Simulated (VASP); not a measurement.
VASP runs on HfB$_{2}$ (AlB2 type) share one base input (PBE GGA, plane waves, VASP's PBE PAW potentials (set 64)) and change the settings named in each case.

**KPOINTS**
```
kpoints
0
Gamma
 10 10 8
```

### INCAR
```
# general
SYSTEM =HfB2
PREC   =Accurate
ENCUT  =520
LREAL  =.FALSE.
LASPH  =.TRUE.

# electronic loop
EDIFF  =1E-6
NELM   =100
ALGO   =Normal
LMAXMIX=6

# smearing
ISMEAR =1
SIGMA  =0.1

# functional
GGA    =PE

# ions
ISIF   =2

# output
LWAVE  =.FALSE.
LCHARG =.FALSE.
```

**POSCAR**
```
HfB2
1
    1.6014000000    -2.7737060000     0.0000000000
    1.6014000000     2.7737060000     0.0000000000
    0.0000000000     0.0000000000     3.5496000000
Hf B
1 2
Direct
  0.0000000000   0.0000000000   0.0000000000
  0.3333330000   0.6666670000   0.5000000000
  0.6666670000   0.3333330000   0.5000000000
```

POTCAR, in this order: Hf_pv B (PBE.64 set). Program: vasp_std.

```csv
change,electronic steps
base run,13
NBANDS = 9,13
NBANDS = 10,13
NBANDS = 16,13
NBANDS = 24,13
```

The compound is HfB2 in the AlB2 type structure. The cell was not relaxed at this level.
